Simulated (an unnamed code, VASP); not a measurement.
# Ti2CO2 in two plane-wave programs, part 2 of 3

One calculation is typed for both programs; each brings its own data sets. How far apart do they land? The cell is taken from a series of runs on this material, whose earlier steps may have relaxed, scaled, displaced or heated it; both programs get it as it stands.

VASP 6.6.1 and the unnamed code.

So far: The structure; VASP: zone-centre phonons, PBE.

## (2) VASP: zone-centre phonons, PBE (continued)

Level of this step: PBE, no spin polarisation; plane waves and PAW (C, Ti_sv, O) (VASP).

From OUTCAR (step 2):

```text
ion  position               nearest neighbor table
   1  0.000  0.000  0.307-   2 2.18   3 2.18   2 2.18   3 2.18   3 2.18   2 2.18
   2  0.333  0.667  0.347-   4 1.97   4 1.97   4 1.97   1 2.18   1 2.18   1 2.18
   3  0.667  0.333  0.267-   5 1.97   5 1.97   5 1.97   1 2.18   1 2.18   1 2.18
   4  0.667  0.333  0.375-   2 1.97   2 1.97   2 1.97
   5  0.333  0.667  0.239-   3 1.97   3 1.97   3 1.97

  LATTYP: Found a hexagonal cell.
 ALAT       =     3.0293073563
 C/A-ratio  =    10.7615359439

 Subroutine GETGRP returns: Found 12 space group operations
 (whereof  6 operations were pure point group operations)

The static configuration has the point symmetry C_3v.
 The point group associated with its full space group is D_3d.

 Found     37 irreducible k-points:

   k-points           NKPTS =     37   k-points in BZ     NKDIM =     37   number of bands    NBANDS=     26

   dimension x,y,z NGX =    24 NGY =   24 NGZ =  270
   dimension x,y,z NGXF=    48 NGYF=   48 NGZF=  540

   ENCUT  =  600.0 eV  44.10 Ry    6.64 a.u.   6.05  6.05 65.11*2*pi/ulx,y,z

   NELECT =      40.0000    total number of electrons

 k-points in reciprocal lattice and weights: Automatic mesh
   0.00000000  0.00000000  0.00000000       0.003
   0.05555556  0.00000000  0.00000000       0.019
   0.11111111  0.00000000  0.00000000       0.019
   0.16666667  0.00000000  0.00000000       0.019
   0.22222222 -0.00000000  0.00000000       0.019
   0.27777778  0.00000000  0.00000000       0.019
   0.33333333  0.00000000  0.00000000       0.019
   0.38888889  0.00000000  0.00000000       0.019
   0.44444444 -0.00000000  0.00000000       0.019
[...]
0.33333333  0.27777778  0.00000000       0.037
   0.33333333  0.33333333  0.00000000       0.006

 average (electrostatic) potential at core
       1 -56.9014       2 -84.9075       3 -84.9076       4 -78.9824       5 -78.9824

  Total        0.1645800      0.1645800      0.0346866      0.0000000      0.0000000     -0.0000000
  in kB        1.0177769      1.0177769      0.2145051      0.0000000      0.0000000     -0.0000000
[...]
2    -0.00000    -4.21002     0.00000
    3     0.00000     0.00000     0.06617
 ion    5
    1    -4.21002    -0.00000     0.00000
    2    -0.00000    -4.21002     0.00000
    3     0.00000     0.00000     0.06617

 Eigenvectors and eigenvalues of the dynamical matrix
 ----------------------------------------------------

   1 f  =   22.434648 THz   140.961051 2PiTHz  748.339305 cm-1    92.782207 meV
             X         Y         Z           dx          dy          dz
      0.000000  0.000000 10.000000    -0.000000   -0.000000   -0.948597
     -0.000000  1.748971 11.306968     0.000000    0.000000    0.222214
      1.514654  0.874486  8.693032    -0.000000   -0.000000    0.222214
      1.514654  0.874486 12.213354    -0.000000   -0.000000    0.026519
     -0.000000  1.748971  7.786646     0.000000   -0.000000    0.026519

   2 f  =   17.735765 THz   111.437100 2PiTHz  591.601452 cm-1    73.349199 meV
             X         Y         Z           dx          dy          dz
      0.000000  0.000000 10.000000    -0.000000    0.000000    0.119341
     -0.000000  1.748971 11.306968     0.000000    0.000000    0.328754
      1.514654  0.874486  8.693032    -0.000000   -0.000000    0.328754
      1.514654  0.874486 12.213354     0.000000   -0.000000   -0.620322
     -0.000000  1.748971  7.786646     0.000000   -0.000000   -0.620322

   3 f  =   17.619090 THz   110.704008 2PiTHz  587.709587 cm-1    72.866669 meV
             X         Y         Z           dx          dy          dz
      0.000000  0.000000 10.000000    -0.000000    0.000000    0.000000
     -0.000000  1.748971 11.306968     0.000000    0.000000    0.402965
      1.514654  0.874486  8.693032    -0.000000   -0.000000   -0.402965
      1.514654  0.874486 12.213354     0.000000   -0.000000   -0.581050
     -0.000000  1.748971  7.786646     0.000000   -0.000000    0.581050

   4 f  =   15.309642 THz    96.193320 2PiTHz  510.674701 cm-1    63.315565 meV
             X         Y         Z           dx          dy          dz
      0.000000  0.000000 10.000000     0.712880    0.426143   -0.000000
     -0.000000  1.748971 11.306968     0.016422    0.009817    0.000000
      1.514654  0.874486  8.693032     0.016422    0.009817    0.000000
      1.514654  0.874486 12.213354    -0.337639   -0.201833   -0.000000
     -0.000000  1.748971  7.786646    -0.337639   -0.201833   -0.000000

   5 f  =   15.309642 THz    96.193320 2PiTHz  510.674701 cm-1    63.315565 meV
             X         Y         Z           dx          dy          dz
      0.000000  0.000000 10.000000    -0.426143    0.712880   -0.000000
     -0.000000  1.748971 11.306968    -0.009817    0.016422   -0.000000
      1.514654  0.874486  8.693032    -0.009817    0.016422    0.000000
      1.514654  0.874486 12.213354     0.201833   -0.337639    0.000000
     -0.000000  1.748971  7.786646     0.201833   -0.337639    0.000000

   6 f  =   12.344213 THz    77.560977 2PiTHz  411.758619 cm-1    51.051539 meV
             X         Y         Z           dx          dy          dz
      0.000000  0.000000 10.000000     0.000000    0.000000    0.000000
     -0.000000  1.748971 11.306968     0.200019    0.119566   -0.000000
      1.514654  0.874486  8.693032    -0.200019   -0.119566   -0.000000
      1.514654  0.874486 12.213354    -0.573028   -0.342542    0.000000
     -0.000000  1.748971  7.786646     0.573028    0.342542    0.000000

   7 f  =   12.344213 THz    77.560977 2PiTHz  411.758619 cm-1    51.051539 meV
             X         Y         Z           dx          dy          dz
      0.000000  0.000000 10.000000     0.000000   -0.000000    0.000000
     -0.000000  1.748971 11.306968     0.119566   -0.200019   -0.000000
      1.514654  0.874486  8.693032    -0.119566    0.200019   -0.000000
      1.514654  0.874486 12.213354    -0.342542    0.573028   -0.000000
     -0.000000  1.748971  7.786646     0.342542   -0.573028    0.000000

   8 f  =    8.531868 THz    53.607305 2PiTHz  284.592470 cm-1    35.284953 meV
             X         Y         Z           dx          dy          dz
      0.000000  0.000000 10.000000     0.000000   -0.000000   -0.000000
     -0.000000  1.748971 11.306968    -0.000000    0.000000   -0.581050
      1.514654  0.874486  8.693032    -0.000000   -0.000000    0.581050
      1.514654  0.874486 12.213354     0.000000   -0.000000   -0.402965
     -0.000000  1.748971  7.786646     0.000000   -0.000000    0.402965

   9 f  =    7.009434 THz    44.041574 2PiTHz  233.809557 cm-1    28.988677 meV
             X         Y         Z           dx          dy          dz
      0.000000  0.000000 10.000000     0.406084    0.242750   -0.000000
     -0.000000  1.748971 11.306968    -0.340686   -0.203656   -0.000000
      1.514654  0.874486  8.693032    -0.340686   -0.203656   -0.000000
      1.514654  0.874486 12.213354     0.412126    0.246362    0.000000
     -0.000000  1.748971  7.786646     0.412126    0.246362   -0.000000

  10 f  =    7.009434 THz    44.041574 2PiTHz  233.809557 cm-1    28.988677 meV
             X         Y         Z           dx          dy          dz
      0.000000  0.000000 10.000000     0.242750   -0.406084    0.000000
     -0.000000  1.748971 11.306968    -0.203656    0.340686   -0.000000
      1.514654  0.874486  8.693032    -0.203656    0.340686   -0.000000
      1.514654  0.874486 12.213354     0.246362   -0.412126    0.000000
     -0.000000  1.748971  7.786646     0.246362   -0.412126   -0.000000

  11 f  =    3.834340 THz    24.091870 2PiTHz  127.899820 cm-1    15.857549 meV
             X         Y         Z           dx          dy          dz
      0.000000  0.000000 10.000000     0.000000    0.000000    0.000000
     -0.000000  1.748971 11.306968     0.573033    0.342534    0.000000
      1.514654  0.874486  8.693032    -0.573033   -0.342534    0.000000
      1.514654  0.874486 12.213354     0.200021    0.119564    0.000000
     -0.000000  1.748971  7.786646    -0.200021   -0.119564    0.000000

  12 f  =    3.834340 THz    24.091870 2PiTHz  127.899820 cm-1    15.857549 meV
             X         Y         Z           dx          dy          dz
      0.000000  0.000000 10.000000    -0.000000   -0.000000   -0.000000
     -0.000000  1.748971 11.306968    -0.342534    0.573033   -0.000000
      1.514654  0.874486  8.693032     0.342534   -0.573033   -0.000000
      1.514654  0.874486 12.213354    -0.119564    0.200021    0.000000
     -0.000000  1.748971  7.786646     0.119564   -0.200021   -0.000000

  13 f/i=    0.001043 THz     0.006550 2PiTHz    0.034775 cm-1     0.004312 meV
             X         Y         Z           dx          dy          dz
      0.000000  0.000000 10.000000    -0.000000   -0.000000    0.293125
     -0.000000  1.748971 11.306968    -0.000000   -0.000000    0.585271
      1.514654  0.874486  8.693032    -0.000000   -0.000000    0.585271
      1.514654  0.874486 12.213354    -0.000000   -0.000000    0.338374
     -0.000000  1.748971  7.786646    -0.000000   -0.000000    0.338374

  14 f/i=    0.008677 THz     0.054521 2PiTHz    0.289445 cm-1     0.035887 meV
             X         Y         Z           dx          dy          dz
      0.000000  0.000000 10.000000     0.011929   -0.293651   -0.000000
     -0.000000  1.748971 11.306968     0.023741   -0.584404   -0.000000
      1.514654  0.874486  8.693032     0.023741   -0.584404   -0.000000
      1.514654  0.874486 12.213354     0.013749   -0.338427   -0.000000
     -0.000000  1.748971  7.786646     0.013749   -0.338427   -0.000000

  15 f/i=    0.008677 THz     0.054521 2PiTHz    0.289445 cm-1     0.035887 meV
             X         Y         Z           dx          dy          dz
      0.000000  0.000000 10.000000    -0.293651   -0.011929   -0.000000
     -0.000000  1.748971 11.306968    -0.584404   -0.023741   -0.000000
      1.514654  0.874486  8.693032    -0.584404   -0.023741   -0.000000
      1.514654  0.874486 12.213354    -0.338427   -0.013749   -0.000000
     -0.000000  1.748971  7.786646    -0.338427   -0.013749   -0.000000

 MACROSCOPIC STATIC DIELECTRIC TENSOR IONIC CONTRIBUTION
 ------------------------------------------------------
          24.481248     0.000000     0.000000
           0.000000    24.481248    -0.000000
           0.000000    -0.000000     0.001359
 ------------------------------------------------------

 ELASTIC MODULI CONTR FROM IONIC RELAXATION (kBar)
 Direction    XX          YY          ZZ          XY          YZ          ZX
 --------------------------------------------------------------------------------
 XX        -187.3443    -47.5608   -216.9295     -0.0000     32.7841      0.0000
 YY         -47.5608   -187.3443   -216.9295     -0.0000    -32.7841     -0.0000
 ZZ        -216.9295   -216.9295   -638.1230     -0.0000      0.0000     -0.0000
 XY          -0.0000     -0.0000     -0.0000    -69.8917     -0.0000     49.4724
 YZ          32.7841    -32.7841      0.0000     -0.0000   -299.3381     -0.0000
 ZX           0.0000     -0.0000     -0.0000     49.4724     -0.0000   -318.3109
 --------------------------------------------------------------------------------

 PIEZOELECTRIC TENSOR IONIC CONTR  for field in x, y, z        (C/m^2)
          XX          YY          ZZ          XY          YZ          ZX
  --------------------------------------------------------------------------------
  x    -0.00000     0.00000    -0.00000    -0.00000     0.00000     0.00000
  y     0.00000    -0.00000    -0.00000     0.00000     0.00000     0.00000
  z     0.00000     0.00000     0.00000    -0.00000    -0.00000    -0.00000
```

With a direct gap this small, the dielectric response converges slowly with the mesh, so tensor and charges are uncertain; a mesh that holds the point of the least gap tends to give too large a tensor.

(Part 2 of 3 ends here.)

[Lines on the potential files, build, host, timing and source positions are cut from VASP's logs without a mark.]

[Logs are printed without paths, hosts, clocks, repeated set-up lines and the standing remarks that a program may print on its own settings, such as how far it seeks lower states.]

[Hosts, paths, dates, database ids (printed as entryN), source tags and the programs' standing remarks are cut or masked in the printed files.]

[VASP runs that did not converge can be left out without a line of their own.]
